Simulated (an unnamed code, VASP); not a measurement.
**Tl2S (H1 sheet): VASP beside the unnamed code**

The input INCAR:

```
  PREC = Accurate
  ENCUT = 520
  EDIFF = 1E-7
  ISMEAR = -1
  SIGMA = 0.03
  LREAL = False
  LASPH = True
  NELM = 100
  ALGO = Fast
  ISIF = 2
  LWAVE = False
  LCHARG = False
  LDIPOL = True
  IDIPOL = 3
  DIPOL = 0.5 0.5 0.500
  GGA = PE
  NBANDS = 23
```

The input KPOINTS:

```
regular mesh
0
Gamma
  12 12 1
```

Contents of POSCAR:

```
Tl2S
1.0
    4.0573544330      0.0000000000      0.0000000000
   -2.0286772165      3.5137720112      0.0000000000
    0.0000000000      0.0000000000     19.5873000000
S Tl
1 2
Direct
    0.0000000000      0.0000000000      0.5000000000
    0.3333333333      0.6666666667      0.5915713409
    0.3333333333      0.6666666667      0.4084286591
```

Input for the unnamed code:

```yaml
crystal:
  lattice:
    - [4.057354433, 0.0, 0.0]
    - [-2.0286772165, 3.5137720112, 0.0]
    - [0.0, 0.0, 19.5873]
  atoms:
    - { symbol: S, position: [0.0, 0.0, 0.5] }
    - { symbol: Tl, position: [0.3333333333, 0.6666666667, 0.5915713409] }
    - { symbol: Tl, position: [0.3333333333, 0.6666666667, 0.4084286591] }
kpoints:
  mp_grid: { grid: [12, 12, 1] }
  band_path:
    path:
      - [0.0, 0.0, 0.0]
      - [0.5, 0.0, 0.0]
      - [0.3333333333, 0.3333333333, 0.0]
      - [0.0, 0.0, 0.0]
      - [0.0, 0.0, 0.5]
      - [0.5, 0.0, 0.5]
      - [0.3333333333, 0.3333333333, 0.5]
      - [0.0, 0.0, 0.5]
      - [0.5, 0.0, 0.5]
    npoints: 8
scf:
  occupations: { method: fermi_dirac, width: 0.03 }
hamiltonian:
  xc: pbe
  pseudopotentials:
    kind: all_electron
    lapw: { basis_error: 0.001 }
    relativity: none
output:
  forces: true
  stress: true
  eigenvalues: true
efield:
  axis: 3
  amplitude: 0
  dipole_correction: true
```

Alike in both runs: task single point; functional PBE; k mesh 12 × 12 × 1; occupations fermi-dirac, width 0.03 eV; no spin polarisation.

|  | VASP | unnamed code |
| --- | --- | --- |
| version | VASP 6.6.1 | unnamed code |
| potentials or method | VASP PAW PBE potentials, release 64 (S, Tl_d) | all-electron LAPW, non-relativistic |
| plane-wave cutoff (eV) | 520 | see its input |

|  | VASP | unnamed code | unnamed code less VASP |
| --- | --- | --- | --- |
| rms of the force components (eV/Å) | 0.002 | 0.233 | +0.2309 |

Atom by atom the forces differ by 0.231 eV/Å (rms over components). One of these differences is far larger than is usual between the two programs; its cause wasn't traced. The unnamed code ran all-electron here, so the differences hold the error of VASP's frozen core and of both bases.

Caveats: spin-orbit coupling is left out, which as a rule narrows the gap of such compounds by several tenths of an eV.

Time and hardware:

- unnamed code: 63 s of wall time on 2 threads of an Arm Neoverse V1, started by `dft run input.yaml --threads 2 --pin off --max-ram 4096MiB --backend cpu --events-out ev --progress --plain --runs-dir out`.

Each run was timed once on a shared host, so it is rough. A run may also have computed things that aren't shown. The unnamed code was a development build.
